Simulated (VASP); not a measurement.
Level of theory: PBEsol GGA, VASP's PBE PAW potentials (set 64) (plane waves; VASP).

Input for VASP

### KPOINTS
```
Automatic mesh
0
Gamma
5 3 8
0 0 0
```

File POSCAR:
```
Cd2SnO4
1
    5.5861175227     0.0000000000     0.0000000000
    0.0000000000     9.9546845977     0.0000000000
    0.0000000000     0.0000000000     3.2068869269
Cd Sn O
4 2 8
Direct
  0.0603877628   0.3235826499   0.5000000000
  0.9396122372   0.6764173501   0.5000000000
  0.5603877628   0.1764173501   0.5000000000
  0.4396122372   0.8235826499   0.5000000000
  1.0000000000   1.0000000000   0.0000000000
  0.5000000000   0.5000000000   0.0000000000
  0.1352313002   0.8071988160   1.0000000000
  0.8647686998   0.1928011840   0.0000000000
  0.6352313002   0.6928011840   1.0000000000
  0.3647686998   0.3071988160   0.0000000000
  0.2635550220   0.5396073077   0.5000000000
  0.7364449780   0.4603926923   0.5000000000
  0.7635550220   0.9603926923   0.5000000000
  0.2364449780   0.0396073077   0.5000000000
```

### INCAR
```
# general
SYSTEM  = Cd2SnO4
PREC    = Accurate
ENCUT   = 520
LREAL   = Auto
LASPH   = .TRUE.   # aspherical one-centre terms

# electronic loop
EDIFF   = 1E-7
NELM    = 100
ALGO    = Normal   # blocked Davidson
LMAXMIX = 4   # l cut-off of mixed one-centre charges

# smearing
ISMEAR  = -5

# functional
GGA     = PS   # PBEsol

# ions
ISIF    = 2

# output
LWAVE   = .FALSE.
LCHARG  = .TRUE.
LORBIT  = 11   # lm-projected
NEDOS   = 601   # DOS grid

# other
LEFG    = .TRUE.
```

POTCAR, in this order: Cd Sn_d O (PBE.64 set). Program: vasp_std.

The run wrote:

**OUTCAR**
```
 ion  position               nearest neighbor table
   1  0.060  0.324  0.500-  12 2.26   8 2.34   8 2.34  10 2.34  10 2.34  11 2.43   3 3.15   3 3.15
                             6 3.42   6 3.42   2 3.58   5 3.61   5 3.61
   2  0.940  0.676  0.500-  11 2.26   7 2.34   7 2.34   9 2.34   9 2.34  12 2.43   4 3.15   4 3.15
                             6 3.42   6 3.42   1 3.58   5 3.61   5 3.61
   3  0.560  0.176  0.500-  14 2.26  10 2.34  10 2.34   8 2.34   8 2.34  13 2.43   1 3.15   1 3.15
                             5 3.42   5 3.42   4 3.58   6 3.61   6 3.61
   4  0.440  0.824  0.500-  13 2.26   9 2.34   9 2.34   7 2.34   7 2.34  14 2.43   2 3.15   2 3.15
                             5 3.42   5 3.42   3 3.58   6 3.61   6 3.61
   5  0.000  0.000  0.000-   7 2.06   8 2.06  13 2.11  14 2.11  13 2.11  14 2.11   3 3.42   4 3.42
                             3 3.42   4 3.42   1 3.61   2 3.61   1 3.61   2 3.61
   6  0.500  0.500  0.000-   9 2.06  10 2.06  11 2.11  12 2.11  11 2.11  12 2.11   1 3.42   2 3.42
                             1 3.42   2 3.42   3 3.61   4 3.61   3 3.61   4 3.61
   7  0.135  0.807  0.000-   5 2.06   2 2.34   2 2.34   4 2.34   4 2.34
   8  0.865  0.193  0.000-   5 2.06   1 2.34   1 2.34   3 2.34   3 2.34
   9  0.635  0.693  0.000-   6 2.06   4 2.34   4 2.34   2 2.34   2 2.34
  10  0.365  0.307  0.000-   6 2.06   3 2.34   3 2.34   1 2.34   1 2.34
  11  0.264  0.540  0.500-   6 2.11   6 2.11   2 2.26   1 2.43
  12  0.736  0.460  0.500-   6 2.11   6 2.11   1 2.26   2 2.43
  13  0.764  0.960  0.500-   5 2.11   5 2.11   4 2.26   3 2.43
  14  0.236  0.040  0.500-   5 2.11   5 2.11   3 2.26   4 2.43
  LATTYP: Found a simple orthorhombic cell.
 ALAT       =     3.2068869269
 B/A-ratio  =     1.7419128426
 C/A-ratio  =     3.1041582770
...
```

### OSZICAR
```
       N       E                     dE             d eps       ncg     rms          rms(c)
DAV:   1     0.174601916910E+04    0.17460E+04   -0.60037E+04  4942   0.221E+03
DAV:   2     0.216132485267E+03   -0.15299E+04   -0.14618E+04  4754   0.686E+02
DAV:   3    -0.637705632062E+02   -0.27990E+03   -0.27177E+03  4790   0.238E+02
DAV:   4    -0.854411915657E+02   -0.21671E+02   -0.21384E+02  5208   0.736E+01
DAV:   5    -0.861143626342E+02   -0.67317E+00   -0.67108E+00  5224   0.137E+01    0.243E+01
DAV:   6    -0.737733724655E+02    0.12341E+02   -0.43699E+01  7526   0.736E+01    0.176E+01
DAV:   7    -0.744391900904E+02   -0.66582E+00   -0.96173E+00  4810   0.141E+01    0.108E+01
DAV:   8    -0.743565083113E+02    0.82682E-01   -0.27624E+00  6290   0.857E+00    0.362E+00
DAV:   9    -0.741688357688E+02    0.18767E+00   -0.48143E-01  6464   0.533E+00    0.971E-01
DAV:  10    -0.741670192240E+02    0.18165E-02   -0.94456E-02  5406   0.135E+00    0.368E-01
DAV:  11    -0.741662835768E+02    0.73565E-03   -0.93289E-03  6776   0.457E-01    0.128E-01
DAV:  12    -0.741664571155E+02   -0.17354E-03   -0.73071E-04  5756   0.204E-01    0.845E-02
DAV:  13    -0.741664062199E+02    0.50896E-04   -0.26750E-04  5928   0.943E-02    0.200E-02
DAV:  14    -0.741664224022E+02   -0.16182E-04   -0.50478E-05  4754   0.319E-02    0.180E-02
DAV:  15    -0.741664225999E+02   -0.19772E-06   -0.90983E-06  6232   0.172E-02    0.722E-03
DAV:  16    -0.741664218816E+02    0.71827E-06   -0.22745E-06  5198   0.825E-03    0.356E-03
DAV:  17    -0.741664216830E+02    0.19860E-06   -0.34916E-07  4002   0.261E-03    0.110E-03
DAV:  18    -0.741664216007E+02    0.82273E-07   -0.68898E-08  2938   0.130E-03
   1 F= -.74166422E+02 E0= -.74166422E+02  d E =0.000000E+00
```

### OUTCAR
```
------------------------ aborting loop because EDIFF is reached ----------------------------------------
  FORCE on cell =-STRESS in cart. coord.  units (eV):
  Direction    XX          YY          ZZ          XY          YZ          ZX
  --------------------------------------------------------------------------------------
  Total        0.0915445      0.0457991      0.0557853      0.0000000      0.0000000      0.0000000
  in kB        0.8224732      0.4114776      0.5011974      0.0000000      0.0000000      0.0000000
  external PRESSURE =       0.5783827 kB  Pullay stress =       0.0000000 kB
  volume of cell :      178.33
      direct lattice vectors                 reciprocal lattice vectors
     5.586117523  0.000000000  0.000000000     0.179015210  0.000000000  0.000000000
     0.000000000  9.954684598  0.000000000     0.000000000  0.100455217  0.000000000
     0.000000000  0.000000000  3.206886927     0.000000000  0.000000000  0.311828893
  FREE ENERGIE OF THE ION-ELECTRON SYSTEM (eV)
  ---------------------------------------------------
  free  energy   TOTEN  =       -74.1664216007 eV

  energy  without entropy=      -74.1664216007  energy(sigma->0) =      -74.16642160

 total charge

# of ion       s       p       d       tot
------------------------------------------
    1        0.323   0.263   9.643  10.228
    2        0.323   0.263   9.643  10.228
    3        0.323   0.263   9.643  10.228
    4        0.323   0.263   9.643  10.228
    5        0.918   1.083  10.342  12.344
    6        0.918   1.083  10.342  12.344
    7        1.566   3.390   0.000   4.956
    8        1.566   3.390   0.000   4.956
    9        1.566   3.390   0.000   4.956
   10        1.566   3.390   0.000   4.956
   11        1.563   3.411   0.000   4.974
   12        1.563   3.411   0.000   4.974
   13        1.563   3.411   0.000   4.974
   14        1.563   3.411   0.000   4.974
--------------------------------------------------
tot         15.646  30.420  59.256 105.322

 Electric field gradients after diagonalization (V/A^2)
 (convention: |V_zz| > |V_xx| > |V_yy|)
----------------------------------------------------------------------
 ion       V_xx      V_yy      V_zz     asymmetry (V_yy - V_xx)/ V_zz
----------------------------------------------------------------------
   1      36.601    13.626   -50.227       0.457
   2      36.601    13.626   -50.227       0.457
   3      36.601    13.626   -50.227       0.457
   4      36.601    13.626   -50.227       0.457
   5     -76.980   -11.107    88.087       0.748
   6     -76.980   -11.107    88.087       0.748
   7     -16.347   -11.184    27.531       0.188
   8     -16.347   -11.184    27.531       0.188
   9     -16.347   -11.184    27.531       0.188
  10     -16.347   -11.184    27.531       0.188
  11      33.056    18.017   -51.072       0.294
  12      33.056    18.017   -51.072       0.294
  13      33.056    18.017   -51.072       0.294
  14      33.056    18.017   -51.072       0.294
```
(Selected blocks of OUTCAR.)

The structure comes from a computed database's Cd2SnO4 entry (Pbam); how it stands against other phases isn't given here. It was relaxed first.
